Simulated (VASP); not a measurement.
Here is the system:

```
CELL_PARAMETERS angstrom
      0.00000     3.35148     3.35148
      3.35148     0.00000     3.35148
      3.35148     3.35148     0.00000
ATOMIC_POSITIONS crystal
  Sn 0.00000 0.00000 0.00000
  Mg 0.25000 0.25000 0.25000
  Mg 0.75000 0.75000 0.75000
```

Level of theory: PBE GGA with D3 dispersion (Becke-Johnson damping) with spin-orbit coupling, VASP's PBE PAW potentials (set 64) (plane waves; VASP). Numerical set-up: 400 eV cut-off, 7×7×7 Γ-centred mesh, Gaussian smearing of 0.050 eV, potentials Sn_d Mg.

The job: Mg2Sn (space group Fm-3m), 3 atoms, PBE-D3(BJ)+SOC, static run plus bands along six high-symmetry lines (8 k-points per line), 400 eV, 7×7×7 Γ-centred mesh. Roughly how much core time does it take on a busy server core?

About 4 core-minutes (one run on a shared machine, a rough figure). It had 20 irreducible k-points on the mesh (besides those of the band lines), 26 bands, up to 2766 plane-wave coefficients per band (both spinor components counted) and 14 electronic steps.

The structure comes from a measured Mg2Sn entry (Fm-3m) of the Crystallography Open Database, whose conditions weren't checked. It was relaxed first.
